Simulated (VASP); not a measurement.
# SmCo2 (Fm-3m) in VASP: a series of runs

SmCo2 is run at these levels: PBE+D4, PBE; tasks: single point.

Program: VASP 6.6.1. These are calculated values, not measurements. Logs are shortened: lines on timing, memory, paths and dates and some standing lists are left out, and cuts for length are marked.

## (1) The cell of the first run

It takes space group Fm-3m (No. 225, cubic). Conventional cell: a = 6.299 Å, b = 6.299 Å, c = 6.299 Å, α = 90.00°, β = 90.00°, γ = 90.00°. Sm (site symmetry m-3m) has 8 Co at 2.73 Å within 3.6 Å. Within 3.6 Å of Co (site symmetry -43m) lie 4 Sm at 2.73 Å and 6 Co at 3.15 Å.

## (2) Single point, PBE+D4, collinear spin, ferrimagnetic start

Input file INCAR:

```
SYSTEM = SmCo2
ALGO     = Normal         ! electronic algorithm
EDIFF    = 1E-6           ! SCF threshold, eV
ENCUT    = 600            ! plane-wave cutoff, eV
GGA      = PE             ! functional
GGA_COMPAT= .False.      
ISIF     = 2              ! what is computed and relaxed
ISMEAR   = 1              ! smearing method
ISPIN    = 2              ! spin polarisation
IVDW     = 13             ! dispersion correction
LASPH    = .True.         ! aspherical terms in the spheres
LCHARG   = .True.         ! write CHGCAR
LELF     = .True.         ! ELF
LMAXMIX  = 6              ! l up to which the mixer works
LORBIT   = 11             ! projections on sites
LREAL    = .False.        ! projectors in reciprocal space
LVHAR    = .True.       
LWAVE    = .False.        ! write WAVECAR
MAGMOM   = 5.5 -1.3 -1.3  ! initial moments
NBANDS   = 28             ! bands
NELM     = 200            ! most SCF steps
PREC     = Accurate       ! precision mode
SIGMA    = 0.0375         ! smearing width, eV
```

Input file KPOINTS:

```
k-points
0
Gamma
  5 5 5
  0 0 0
```

Input file POSCAR:

```
SmCo2
1.0
    0.0000000000      3.1493832000      3.1493832000
    3.1493832000      0.0000000000      3.1493832000
    3.1493832000      3.1493832000      0.0000000000
Sm Co
1 2
Direct
    0.0000000000      0.0000000000      0.0000000000
    0.2500000000      0.2500000000      0.2500000000
    0.7500000000      0.7500000000      0.7500000000
```

Potentials or basis: VASP PAW PBE potentials, release 64 (Sm, Co).

Run with:

```bash
cat potpaw_PBE.64/Sm/POTCAR potpaw_PBE.64/Co/POTCAR > POTCAR
mpirun -np 1 vasp_std > vasp.out
```

OUTCAR:

```text
SYSTEM = SmCo2
   EDIFF = 1E-6
   ENCUT = 600
   GGA = PE
   ISIF = 2
   ISMEAR = 1
   ISPIN = 2
   IVDW = 13
   LASPH = .True.
   LORBIT = 11
   LREAL = .False.
   NELM = 200
   PREC = Accurate

 ion  position               nearest neighbor table
   1  0.000  0.000  0.000-   3 2.73   3 2.73   3 2.73   2 2.73   3 2.73   2 2.73   2 2.73   2 2.73

   2  0.250  0.250  0.250-   1 2.73   1 2.73   1 2.73   1 2.73
   3  0.750  0.750  0.750-   1 2.73   1 2.73   1 2.73   1 2.73

  LATTYP: Found a face centered cubic cell.
 ALAT       =     6.2987664000

  Lattice vectors:

 A1 = (   0.0000000000,   3.1493832000,   3.1493832000)
 A2 = (   3.1493832000,   0.0000000000,   3.1493832000)
 A3 = (   3.1493832000,   3.1493832000,   0.0000000000)

Analysis of symmetry for initial positions (statically):
=====================================================================
 Subroutine PRICEL returns:
 Original cell was already a primitive cell.

 Routine SETGRP: Setting up the symmetry group for a
 face centered cubic supercell.

 Subroutine GETGRP returns: Found 48 space group operations
 (whereof 48 operations were pure point group operations)
 out of a pool of 48 trial point group operations.

The static configuration has the point symmetry O_h .

Analysis of symmetry for dynamics (positions and initial velocities):
=====================================================================
 Subroutine PRICEL returns:
 Original cell was already a primitive cell.

 Routine SETGRP: Setting up the symmetry group for a
 face centered cubic supercell.

 Subroutine GETGRP returns: Found 48 space group operations
 (whereof 48 operations were pure point group operations)
 out of a pool of 48 trial point group operations.

The dynamic configuration has the point symmetry O_h .

Analysis of structural, dynamic, and magnetic symmetry:
=====================================================================
 Subroutine PRICEL returns:
 Original cell was already a primitive cell.

 Routine SETGRP: Setting up the symmetry group for a
 face centered cubic supercell.

 Subroutine GETGRP returns: Found 48 space group operations
 (whereof 48 operations were pure point group operations)
 out of a pool of 48 trial point group operations.

The overall configuration has the point symmetry O_h .

 Subroutine INISYM returns: Found 48 space group operations
 (whereof 48 operations are pure point group operations),
 and found     1 'primitive' translations

----------------------------------------------------------------------------------------

                                     Primitive cell

  volume of cell :      62.4750

  direct lattice vectors                    reciprocal lattice vectors
     0.000000000  3.149383200  3.149383200    -0.158761246  0.158761246  0.158761246
     3.149383200  0.000000000  3.149383200     0.158761246 -0.158761246  0.158761246
     3.149383200  3.149383200  0.000000000     0.158761246  0.158761246 -0.158761246

  length of vectors
     4.453900435  4.453900435  4.453900435     0.274982544  0.274982544  0.274982544

  position of ions in fractional coordinates (direct lattice)
     0.000000000  0.000000000  0.000000000
     0.250000000  0.250000000  0.250000000
     0.750000000  0.750000000  0.750000000

  ion indices of the primitive-cell ions
   primitive index   ion index
                 1           1
                 2           2
                 3           3

----------------------------------------------------------------------------------------

 KPOINTS: k-points

Automatic generation of k-mesh.
 Grid dimensions read from file:
 generate k-points for:    5    5    5

 Generating k-lattice:

  Cartesian coordinates                     Fractional coordinates (reciprocal lattice)
    -0.031752249  0.031752249  0.031752249     0.200000000  0.000000000  0.000000000
     0.031752249 -0.031752249  0.031752249     0.000000000  0.200000000  0.000000000
     0.031752249  0.031752249 -0.031752249     0.000000000  0.000000000  0.200000000

  Length of vectors
     0.054996509  0.054996509  0.054996509

  Shift w.r.t. Gamma in fractional coordinates (k-lattice)
     0.000000000  0.000000000  0.000000000

 Subroutine IBZKPT returns following result:
 ===========================================

 Found     10 irreducible k-points:

 Following reciprocal coordinates:
            Coordinates               Weight
  0.000000  0.000000  0.000000      1.000000
  0.200000  0.000000  0.000000      8.000000
  0.400000  0.000000  0.000000      8.000000
  0.200000  0.200000  0.000000      6.000000
  0.400000  0.200000  0.000000     24.000000
 -0.400000  0.200000  0.000000     24.000000
 -0.200000  0.200000  0.000000     12.000000
  0.400000  0.400000  0.000000      6.000000
 -0.400000  0.400000  0.000000     12.000000
 -0.400000  0.400000  0.200000     24.000000
   k-points           NKPTS =     10   k-points in BZ     NKDIM =     10   number of bands    NBANDS=     28
   number of dos      NEDOS =    301   number of ions     NIONS =      3
   total plane-waves  NPLWV =  46656
   dimension x,y,z NGX =    36 NGY =   36 NGZ =   36
   dimension x,y,z NGXF=    72 NGYF=   72 NGZF=   72
   ions per type =               1   2
   NGX,Y,Z   is equivalent  to a cutoff of  13.44, 13.44, 13.44 a.u.
   NGXF,Y,Z  is equivalent  to a cutoff of  26.87, 26.87, 26.87 a.u.
 SYSTEM =  SmCo2
   PREC   = accura    normal or accurate (medium, high low for compatibility)
   ISTART =      0    job   : 0-new  1-cont  2-samecut
   ICHARG =      2    charge: 1-file 2-atom 10-const
   ISPIN  =      2    spin polarized calculation?
   LNONCOLLINEAR =      F non collinear calculations
   LSORBIT =      F    spin-orbit coupling
   LASPH  =      T    aspherical Exc in radial PAW
   ENCUT  =  600.0 eV  44.10 Ry    6.64 a.u.   8.90  8.90  8.90*2*pi/ulx,y,z
   NELM   =    200;   NELMIN=  2; NELMDL= -5     # of ELM steps
   EDIFF  = 0.1E-05   stopping-criterion for ELM
   LREAL  =      F    real-space projection
   EDIFFG = 0.1E-04   stopping-criterion for IOM
   NSW    =      0    number of steps for IOM
   IBRION =     -1    ionic relax: 0-MD 1-quasi-New 2-CG
   NFREE  =      0    steps in history (QN), initial steepest desc. (CG)
   ISIF   =      2    stress and relaxation
   ISYM   =      2    0-nonsym 1-usesym 2-fastsym
   POTIM  = 0.5000    time-step for ionic-motion
   TEBEG  =    0.0;   TEEND  =   0.0 temperature during run
   PSTRESS=    0.0 pullay stress
   NELECT =      34.0000    total number of electrons
   NUPDOWN=      -1.0000    fix difference up-down
   EMIN   =  10.00;   EMAX   =-10.00  energy-range for DOS
   EFERMI =   0.00;   METHOD = LEGACY
   ISMEAR =     1;   SIGMA  =   0.04  broadening in eV -4-tet -1-fermi 0-gaus
   EFERMI_NEDOS =   21; number of points for ismear=-14 and -15
   IALGO  =     38    algorithm
   IMIX   =      4    mixing-type and parameters
     AMIX     =   0.40;   BMIX     =  1.00
     AMIX_MAG =   1.60;   BMIX_MAG =  1.00
  volume/ion in A,a.u.               =      20.83       140.53
  Fermi-wavevector in a.u.,A,eV,Ry     =   1.336592  2.525793 24.306523  1.786479
  Thomas-Fermi vector in A             =   2.465207
   LORBIT       =     11    0 simple, 1 ext, 2 COOP (PROOUT), +10 PAW based schemes
   GGA     = PE    functional components
   LHFCALC =     F    Hartree Fock is set to
   AEXX    =    0.0000 exact exchange contribution
   IVDW    =    13    specifies the selected vdW correction
   LEPSILON=     F    determine dielectric tensor
   LRPA    =     F    only Hartree local field effects (RPA)
 spin polarized calculation
 Methfessel and Paxton  Order N= 1 SIGMA  =   0.04
  energy-cutoff  :      600.00
  volume of cell :       62.48
 maximum number of plane-waves:      2097
   NGX = 17   NGY = 17   NGZ = 17

 number of electron      33.9999987 magnetization       3.4872013

 Free energy of the ion-electron system (eV)
  ---------------------------------------------------
  ext. energy  EPLUGINS =         0.00000000
  ---------------------------------------------------
  free energy    TOTEN  =       -20.55648917 eV

  energy without entropy =      -20.55436188  energy(sigma->0) =      -20.55578007

 E-fermi :   4.1840     XC(G=0): -10.6089

 val. band max:        4.1745627888   @ k =  -0.2000   0.2000   0.0000
 cond. band min:       4.1850194653   @ k =   0.4000   0.2000   0.0000
 fundamental gap:      0.0104566765
 Fermi energy:         4.1839762514

 spin component 1

 k-point     1 :       0.0000    0.0000    0.0000
  band No.  band energies     occupation
      1     -35.3094      1.00000
      2     -14.9117      1.00000
      3     -14.9117      1.00000
      4     -14.9117      1.00000
      5      -1.0255      1.00000
      6       2.4191      1.00000
[... 20 lines left out ...]
     27       8.9885      0.00000
[... 256 lines left out ...]
      5       1.8078      1.00000
      6       2.0082      1.00000
[... 20 lines left out ...]
     27       8.5306      0.00000
     28       9.2905      0.00000
 Fermi energy:         4.1839762514

 spin component 2

 k-point     1 :       0.0000    0.0000    0.0000
  band No.  band energies     occupation
      1     -32.7434      1.00000
      2     -12.9905      1.00000
      3     -12.9905      1.00000
      4     -12.9905      1.00000
      5      -0.6726      1.00000
      6       1.4682      1.00000
[... 20 lines left out ...]
     27       9.5504      0.00000
[... 257 lines left out ...]
      6       1.5537      1.00000
[... 20 lines left out ...]
     27       9.1524      0.00000
     28      10.2380      0.00000

------------------------ aborting loop because EDIFF is reached ----------------------------------------

  DFT-D4 for vdW energy calculation

  Edisp (eV):   -0.87886

  FORCE on cell =-STRESS in cart. coord.  units (eV):
  Direction    XX          YY          ZZ          XY          YZ          ZX
  --------------------------------------------------------------------------------------
  -------------------------------------------------------------------------------------
  Total      -2.92719    -2.92719    -2.92719    -0.00000    -0.00000    -0.00000
  in kB     -75.06800   -75.06800   -75.06800    -0.00000    -0.00000    -0.00000
  external pressure =      -75.07 kB  Pullay stress =        0.00 kB

 VOLUME and BASIS-vectors are now :
 -----------------------------------------------------------------------------
  energy-cutoff  :      600.00
  volume of cell :       62.48
      direct lattice vectors                 reciprocal lattice vectors
     0.000000000  3.149383200  3.149383200    -0.158761246  0.158761246  0.158761246
     3.149383200  0.000000000  3.149383200     0.158761246 -0.158761246  0.158761246
     3.149383200  3.149383200  0.000000000     0.158761246  0.158761246 -0.158761246

 POSITION                                       TOTAL-FORCE (eV/Angst)
 -----------------------------------------------------------------------------------
      0.00000      0.00000      0.00000        -0.000000      0.000000     -0.000000
      1.57469      1.57469      1.57469        -0.000000     -0.000000      0.000000
      4.72407      4.72407      4.72407         0.000000      0.000000      0.000000
 -----------------------------------------------------------------------------------
    total drift:                                0.000000      0.000000      0.000000

  FREE ENERGIE OF THE ION-ELECTRON SYSTEM (eV)
  ---------------------------------------------------
  free  energy   TOTEN  =       -21.4353476443 eV

  energy  without entropy=      -21.4332203606  energy(sigma->0) =      -21.43463855

 total charge

# of ion       s       p       d       f       tot
--------------------------------------------------
    1        2.084   5.601   0.717   5.363  13.764
    2        0.446   0.187   7.353   0.000   7.986
    3        0.446   0.187   7.353   0.000   7.986
--------------------------------------------------
tot          2.976   5.974  15.422   5.363  29.735

 magnetization (x)

# of ion       s       p       d       f       tot
--------------------------------------------------
    1        0.000  -0.071   0.278   5.260   5.467
    2        0.024   0.043  -1.351   0.000  -1.285
    3        0.024   0.043  -1.351   0.000  -1.285
--------------------------------------------------
tot          0.048   0.015  -2.425   5.260   2.898
```

Run time: 2.6 min. Hardware: 1 thread of Intel Xeon 8481C, shared host; peak memory 0.27 GiB.

Results:

```
Free energy                                           : -21.4353 eV
Pressure                                              : -7.5 GPa
Net moment                                            : 3.49 μB per cell
Site moments                                          : Sm +5.47; Co -1.28 μB
Valence electrons inside the program's atomic spheres : Sm 13.76; Co 7.99
Dispersion energy per atom                            : -0.293 eV
```

Levels at points of the mesh, in eV from the Fermi level:
Spin up:
```tsv
k point	band 17	band 18	band 19	band 20	band 21	band 22
(0.00, 0.00, 0.00)	-0.44	-0.30	-0.30	-0.30	0.43	0.43
```
Spin down:
| k point | band 13 | band 14 | band 15 | band 16 | band 17 | band 18 |
| --- | --- | --- | --- | --- | --- | --- |
| (0.00, 0.00, 0.00) | -1.48 | -1.11 | -1.11 | 1.28 | 1.28 | 1.28 |

Caveat: the magnetic or orbital state may not be the lowest; the cell stands under tension; spin-orbit coupling is left out, which moves the levels of the heavy elements; semilocal functionals describe open f shells poorly, which spoils levels, moments and volumes.

[end of part 1 of 2]
